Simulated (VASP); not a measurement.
# AgF (Pm-3m) in VASP: notebook

AgF is run at these levels: PBE; tasks: single point.

All numbers are computed with VASP 6.6.1; they aren't measurements. Logs are shortened: lines on timing, memory, paths and dates and some standing lists are left out, and cuts for length are marked.

**1. The cell of the first run**

Symmetry: Pm-3m, No. 221, cubic system. Conventional cell: a = 2.976 Å, b = 2.976 Å, c = 2.976 Å, α = 90.00°, β = 90.00°, γ = 90.00°. Within 3.4 Å of Ag (site symmetry m-3m) lie 8 F at 2.58 Å and 6 Ag at 2.98 Å. Within 3.4 Å of F (site symmetry m-3m) lie 8 Ag at 2.58 Å and 6 F at 2.98 Å.

**2. Single point, PBE**

Contents of INCAR:

```
ALGO = Normal ; EDIFF = 1E-6
ENCUT = 600 ; GGA = PE
GGA_COMPAT = False ; ISIF = 2
ISMEAR = -1 ; ISYM = 0
LASPH = True ; LCHARG = False
LREAL = False ; LWAVE = False
NBANDS = 16 ; NELM = 120
PREC = Accurate ; SIGMA = 0.02
```

Contents of KPOINTS:

```
Automatic mesh
0
Gamma
  6 6 6
  0 0 0.5
```

Contents of POSCAR:

```
AgF
1.0
    2.9756423455      0.0000000000      0.0000000000
    0.0000000000      2.9756423455      0.0000000000
    0.0000000000      0.0000000000      2.9756423455
Ag F
1 1
Direct
    0.0000000000      0.0000000000      0.0000000000
    0.5000000000      0.5000000000      0.5000000000
```

Potentials or basis: VASP PAW PBE potentials, release 64 (Ag, F).

Launch:

```
> cat potpaw_PBE.64/Ag/POTCAR potpaw_PBE.64/F/POTCAR > POTCAR
> mpirun -np 1 vasp_std > vasp.out
```

OUTCAR:

```text
EDIFF = 1E-6
   ENCUT = 600
   GGA = PE
   ISIF = 2
   ISMEAR = -1
   ISYM = 0
   LASPH = True
   LREAL = False
   NELM = 120
   PREC = Accurate

 ion  position               nearest neighbor table
   1  0.000  0.000  0.000-   2 2.58   2 2.58   2 2.58   2 2.58   2 2.58   2 2.58   2 2.58   2 2.58

   2  0.500  0.500  0.500-   1 2.58   1 2.58   1 2.58   1 2.58   1 2.58   1 2.58   1 2.58   1 2.58

IMPORTANT INFORMATION: All symmetrisations will be switched off!
NOSYMM: (Re-)initialisation of all symmetry stuff for point group C_1.

----------------------------------------------------------------------------------------

                                     Primitive cell

  volume of cell :      26.3477

  direct lattice vectors                    reciprocal lattice vectors
     2.975642345  0.000000000  0.000000000     0.336061893  0.000000000  0.000000000
     0.000000000  2.975642345  0.000000000     0.000000000  0.336061893  0.000000000
     0.000000000  0.000000000  2.975642345     0.000000000  0.000000000  0.336061893

  length of vectors
     2.975642345  2.975642345  2.975642345     0.336061893  0.336061893  0.336061893

  position of ions in fractional coordinates (direct lattice)
     0.000000000  0.000000000  0.000000000
     0.500000000  0.500000000  0.500000000

  ion indices of the primitive-cell ions
   primitive index   ion index
                 1           1
                 2           2

----------------------------------------------------------------------------------------

 KPOINTS: Automatic mesh

Automatic generation of k-mesh.
 Grid dimensions read from file:
 generate k-points for:    6    6    6

 Generating k-lattice:

  Cartesian coordinates                     Fractional coordinates (reciprocal lattice)
     0.056010316  0.000000000  0.000000000     0.166666667  0.000000000  0.000000000
     0.000000000  0.056010316  0.000000000     0.000000000  0.166666667  0.000000000
     0.000000000  0.000000000  0.056010316     0.000000000  0.000000000  0.166666667

  Length of vectors
     0.056010316  0.056010316  0.056010316

  Shift w.r.t. Gamma in fractional coordinates (k-lattice)
     0.000000000  0.000000000  0.500000000

 Subroutine IBZKPT returns following result:
 ===========================================

 Found    324 irreducible k-points:

 Following reciprocal coordinates:
            Coordinates               Weight
  0.000000  0.000000  0.083333      2.000000
  0.083333  0.000000  0.000000      2.000000
  0.000000  0.083333  0.000000      2.000000
  0.166667  0.000000  0.083333      2.000000
  0.083333  0.166667  0.000000      2.000000
  0.000000  0.083333  0.166667      2.000000
[... 16 lines left out ...]
  0.000000 -0.083333  0.333333      2.000000
  0.000000 -0.333333  0.083333      2.000000
 [... further k-points ...]
   k-points           NKPTS =    324   k-points in BZ     NKDIM =    324   number of bands    NBANDS=     16
   number of dos      NEDOS =    301   number of ions     NIONS =      2
   total plane-waves  NPLWV =  13824
   dimension x,y,z NGX =    24 NGY =   24 NGZ =   24
   dimension x,y,z NGXF=    48 NGYF=   48 NGZF=   48
   ions per type =               1   1
   NGX,Y,Z   is equivalent  to a cutoff of  13.41, 13.41, 13.41 a.u.
   NGXF,Y,Z  is equivalent  to a cutoff of  26.82, 26.82, 26.82 a.u.
 SYSTEM =  unknown system
   PREC   = accura    normal or accurate (medium, high low for compatibility)
   ISTART =      0    job   : 0-new  1-cont  2-samecut
   ICHARG =      2    charge: 1-file 2-atom 10-const
   ISPIN  =      1    spin polarized calculation?
   LNONCOLLINEAR =      F non collinear calculations
   LSORBIT =      F    spin-orbit coupling
   LASPH  =      T    aspherical Exc in radial PAW
   ENCUT  =  600.0 eV  44.10 Ry    6.64 a.u.   5.94  5.94  5.94*2*pi/ulx,y,z
   NELM   =    120;   NELMIN=  2; NELMDL= -5     # of ELM steps
   EDIFF  = 0.1E-05   stopping-criterion for ELM
   LREAL  =      F    real-space projection
   EDIFFG = 0.1E-04   stopping-criterion for IOM
   NSW    =      0    number of steps for IOM
   IBRION =     -1    ionic relax: 0-MD 1-quasi-New 2-CG
   NFREE  =      0    steps in history (QN), initial steepest desc. (CG)
   ISIF   =      2    stress and relaxation
   ISYM   =      0    0-nonsym 1-usesym 2-fastsym
   POTIM  = 0.5000    time-step for ionic-motion
   TEBEG  =    0.0;   TEEND  =   0.0 temperature during run
   PSTRESS=    0.0 pullay stress
   NELECT =      18.0000    total number of electrons
   NUPDOWN=      -1.0000    fix difference up-down
   EMIN   =  10.00;   EMAX   =-10.00  energy-range for DOS
   EFERMI =   0.00;   METHOD = LEGACY
   ISMEAR =    -1;   SIGMA  =   0.02  broadening in eV -4-tet -1-fermi 0-gaus
   EFERMI_NEDOS =   21; number of points for ismear=-14 and -15
   IALGO  =     38    algorithm
   IMIX   =      4    mixing-type and parameters
     AMIX     =   0.40;   BMIX     =  1.00
     AMIX_MAG =   1.60;   BMIX_MAG =  1.00
  volume/ion in A,a.u.               =      13.17        88.90
  Fermi-wavevector in a.u.,A,eV,Ry     =   1.441844  2.724690 28.285343  2.078914
  Thomas-Fermi vector in A             =   2.560431
   LORBIT       =      0    0 simple, 1 ext, 2 COOP (PROOUT), +10 PAW based schemes
   GGA     = PE    functional components
   LHFCALC =     F    Hartree Fock is set to
   AEXX    =    0.0000 exact exchange contribution
   IVDW    =     0    specifies the selected vdW correction
   LEPSILON=     F    determine dielectric tensor
   LRPA    =     F    only Hartree local field effects (RPA)
 non-spin polarized calculation
  energy-cutoff  :      600.00
  volume of cell :       26.35
 maximum number of plane-waves:       896
   NGX = 11   NGY = 11   NGZ = 11

 number of electron      18.0000003 magnetization

 Free energy of the ion-electron system (eV)
  ---------------------------------------------------
  ext. energy  EPLUGINS =         0.00000000
  ---------------------------------------------------
  free energy    TOTEN  =        -6.34807390 eV

  energy without entropy =       -6.34692470  energy(sigma->0) =       -6.34749930

 E-fermi :   3.9428     XC(G=0): -11.4821

 val. band max:        3.9270463307   @ k =   0.5000   0.5000   0.4167
 cond. band min:       4.9231209248   @ k =   0.0000   0.1667   0.0833
 fundamental gap:      0.9960745941
 Fermi energy:         3.9428020964

 k-point     1 :       0.0000    0.0000    0.0833
  band No.  band energies     occupation
      1     -17.7513      2.00000
      2       0.8008      2.00000
      3       1.1649      2.00000
      4       1.3198      2.00000
      5       1.3198      2.00000
      6       1.5206      2.00000
[... 8 lines left out ...]
     15      22.5658      0.00000
     16      29.9669      0.00000

 k-point     2 :       0.0833    0.0000    0.0000
  band No.  band energies     occupation
      1     -17.7513      2.00000
      2       0.8008      2.00000
      3       1.1649      2.00000
      4       1.3198      2.00000
      5       1.3198      2.00000
      6       1.5206      2.00000
[... 8 lines left out ...]
     15      22.5658      0.00000
     16      29.9668      0.00000

 k-point     3 :       0.0000    0.0833    0.0000
  band No.  band energies     occupation
      1     -17.7513      2.00000
      2       0.8008      2.00000
      3       1.1649      2.00000
      4       1.3198      2.00000
      5       1.3198      2.00000
      6       1.5206      2.00000
[... 8 lines left out ...]
     15      22.5658      0.00000
     16      29.9669      0.00000

 k-point     4 :       0.1667    0.0000    0.0833
  band No.  band energies     occupation
      1     -17.6966      2.00000
      2       0.1603      2.00000
      3       0.8515      2.00000
      4       1.1551      2.00000
      5       1.3852      2.00000
      6       1.9668      2.00000
[... 8 lines left out ...]
     15      24.4956      0.00000
     16      28.5111      0.00000

 k-point     5 :       0.0833    0.1667    0.0000
  band No.  band energies     occupation
      1     -17.6966      2.00000
      2       0.1603      2.00000
      3       0.8515      2.00000
      4       1.1551      2.00000
      5       1.3852      2.00000
      6       1.9668      2.00000
[... 8 lines left out ...]
     15      24.4956      0.00000
     16      28.5111      0.00000

 k-point     6 :       0.0000    0.0833    0.1667
  band No.  band energies     occupation
      1     -17.6966      2.00000
      2       0.1603      2.00000
      3       0.8515      2.00000
      4       1.1551      2.00000
      5       1.3852      2.00000
      6       1.9668      2.00000
[... 8 lines left out ...]
     15      24.4956      0.00000
     16      28.5111      0.00000

 k-point     7 :       0.0000    0.1667    0.0833
  band No.  band energies     occupation
      1     -17.6966      2.00000
      2       0.1603      2.00000
      3       0.8515      2.00000
      4       1.1551      2.00000
      5       1.3852      2.00000
      6       1.9668      2.00000
[... 8 lines left out ...]
     15      24.4956      0.00000
     16      28.5111      0.00000

 k-point     8 :      -0.1667    0.0833    0.0000
  band No.  band energies     occupation
      1     -17.6966      2.00000
      2       0.1603      2.00000
      3       0.8515      2.00000
      4       1.1551      2.00000
      5       1.3852      2.00000
      6       1.9668      2.00000
[... 8 lines left out ...]
     15      24.4956      0.00000
     16      28.5111      0.00000

 k-point     9 :      -0.0833    0.0000    0.1667
  band No.  band energies     occupation
      1     -17.6966      2.00000
      2       0.1603      2.00000
      3       0.8515      2.00000
      4       1.1551      2.00000
      5       1.3852      2.00000
      6       1.9668      2.00000
[... 8 lines left out ...]
     15      24.4956      0.00000
     16      28.5111      0.00000
[... 172 lines left out ...]
 k-point    19 :       0.0000    0.3333    0.0833
  band No.  band energies     occupation
      1     -17.5847      2.00000
      2      -0.9448      2.00000
      3       0.7361      2.00000
      4       0.8598      2.00000
      5       1.4021      2.00000
      6       2.8004      2.00000
[... 8 lines left out ...]
     15      26.8881      0.00000
     16      27.7282      0.00000

 k-point    20 :      -0.3333    0.0833    0.0000
  band No.  band energies     occupation
      1     -17.5847      2.00000
      2      -0.9448      2.00000
      3       0.7361      2.00000
      4       0.8598      2.00000
      5       1.4021      2.00000
      6       2.8004      2.00000
[... 8 lines left out ...]
     15      26.8881      0.00000
     16      27.7282      0.00000

 k-point    21 :      -0.0833    0.0000    0.3333
  band No.  band energies     occupation
      1     -17.5847      2.00000
      2      -0.9448      2.00000
      3       0.7361      2.00000
      4       0.8598      2.00000
      5       1.4021      2.00000
      6       2.8004      2.00000
[... 8 lines left out ...]
     15      26.8881      0.00000
     16      27.7282      0.00000

 k-point    22 :      -0.3333    0.0000    0.0833
  band No.  band energies     occupation
      1     -17.5847      2.00000
      2      -0.9448      2.00000
      3       0.7361      2.00000
      4       0.8598      2.00000
      5       1.4021      2.00000
      6       2.8004      2.00000
[... 8 lines left out ...]
     15      26.8881      0.00000
     16      27.7282      0.00000

 k-point    23 :       0.0000   -0.0833    0.3333
  band No.  band energies     occupation
      1     -17.5847      2.00000
      2      -0.9448      2.00000
      3       0.7361      2.00000
      4       0.8598      2.00000
      5       1.4021      2.00000
      6       2.8004      2.00000
[... 8 lines left out ...]
     15      26.8881      0.00000
     16      27.7282      0.00000

 k-point    24 :       0.0000   -0.3333    0.0833
  band No.  band energies     occupation
      1     -17.5847      2.00000
      2      -0.9448      2.00000
      3       0.7361      2.00000
      4       0.8598      2.00000
      5       1.4021      2.00000
      6       2.8004      2.00000
[... 8 lines left out ...]
     15      26.8881      0.00000
     16      27.7282      0.00000

 [... further k-points ...]

------------------------ aborting loop because EDIFF is reached ----------------------------------------

  FORCE on cell =-STRESS in cart. coord.  units (eV):
  Direction    XX          YY          ZZ          XY          YZ          ZX
  --------------------------------------------------------------------------------------
  -------------------------------------------------------------------------------------
  Total        0.7662447      0.7662386      0.7662392      0.0000005     -0.0000003     -0.0000008
  in kB       46.5946328     46.5942587     46.5942955      0.0000298     -0.0000174     -0.0000491
  external PRESSURE =      46.5943957 kB  Pullay stress =       0.0000000 kB

 VOLUME and BASIS-vectors are now :
 -----------------------------------------------------------------------------
  energy-cutoff  :      600.00
  volume of cell :       26.35
      direct lattice vectors                 reciprocal lattice vectors
     2.975642345  0.000000000  0.000000000     0.336061893  0.000000000  0.000000000
     0.000000000  2.975642345  0.000000000     0.000000000  0.336061893  0.000000000
     0.000000000  0.000000000  2.975642345     0.000000000  0.000000000  0.336061893

 POSITION                                       TOTAL-FORCE (eV/Angst)
 -----------------------------------------------------------------------------------
      0.00000      0.00000      0.00000         0.000000      0.000000     -0.000000
      1.48782      1.48782      1.48782        -0.000000     -0.000000      0.000000
 -----------------------------------------------------------------------------------
    total drift:                               -0.000000      0.000000     -0.000001

  FREE ENERGIE OF THE ION-ELECTRON SYSTEM (eV)
  ---------------------------------------------------
  free  energy   TOTEN  =        -6.3480738990 eV

  energy  without entropy=       -6.3469246952  energy(sigma->0) =       -6.34749930
```

It took 58 s on 1 thread of Intel Xeon (Emerald Rapids), shared host; peak memory 0.27 GiB.

Results:

- Free energy: -6.3481 eV
- Pressure: 4.7 GPa
- Band gap on the k mesh: zero (bands 9 and 10 overlap by 0.13 eV)

Caveat: the cell stands under pressure; the structure was generated, so it needn't be the stable form of AgF; semilocal functionals underestimate gaps, and a narrow one can read as zero.

**3. Single point, PBE, collinear spin, zero start**

Contents of INCAR:

```
SYSTEM = AgF
PREC = Accurate
ENCUT = 600
EDIFF = 1E-6
ISMEAR = -1
SIGMA = 0.02
LREAL = .False.
LASPH = .True.
NELM = 200
ALGO = Normal
ISIF = 2
LWAVE = .False.
LCHARG = .False.
ISPIN = 2
MAGMOM = 0 0
LORBIT = 11
LMAXMIX = 4
GGA = PE
NBANDS = 20
GGA_COMPAT = .False.
```

Contents of KPOINTS:

```
Automatic mesh
0
Gamma
  6 6 6
  0 0 0
```

POSCAR is that of step 2.

Potentials or basis: VASP PAW PBE potentials, release 64 (Ag, F).

Launch:

```
> cat potpaw_PBE.64/Ag/POTCAR potpaw_PBE.64/F/POTCAR > POTCAR
> mpirun -np 1 vasp_std > vasp.out
```

It took 14 s on 1 thread of Intel Xeon 8481C, shared host; peak memory 0.16 GiB.

Results (log left out):

```yaml
Free_energy: -6.3488 eV
Pressure: 4.8 GPa
Band_gap_on_the_k_mesh: zero (filled and empty bands overlap)
Net_moment: 0.00 μB per cell
Valence_electrons_inside_the_program's_atomic_spheres: Ag 9.70; F 6.01
```

Levels at points of the mesh, in eV from the Fermi level:
Spin up:
```csv
k point,band 5,band 6,band 7,band 8,band 9,band 10,band 11,band 12,band 13,band 14
"(0.00, 0.00, 0.00)",-2.64,-2.64,-0.83,-0.83,-0.83,-0.59,16.87,16.87,16.96,16.96
"(0.50, 0.00, 0.00)",-2.64,-0.76,-0.73,-0.25,-0.25,5.29,5.73,16.06,16.99,16.99
"(0.50, 0.50, 0.00)",-2.32,-2.08,-1.37,-1.37,-0.31,6.72,9.14,9.14,15.73,22.45
"(0.50, 0.50, 0.50)",-0.27,-0.27,-0.02,-0.02,-0.02,8.38,8.38,8.38,12.63,18.56
```
Spin down:
```
           k point  band 7  band 8  band 9  band 10  band 11  band 12
(0.00, 0.00, 0.00)   -0.83   -0.83   -0.83    -0.59    16.87    16.87
(0.50, 0.00, 0.00)   -0.73   -0.25   -0.25     5.29     5.73    16.06
(0.50, 0.50, 0.00)   -1.37   -1.37   -0.31     6.72     9.14     9.14
(0.50, 0.50, 0.50)   -0.02   -0.02   -0.02     8.38     8.38     8.38
```

Caveat: the cell stands under pressure; the structure was generated, so it needn't be the stable form of AgF.

The gap in the log of VASP goes by the Fermi energy; the results here count the filled bands.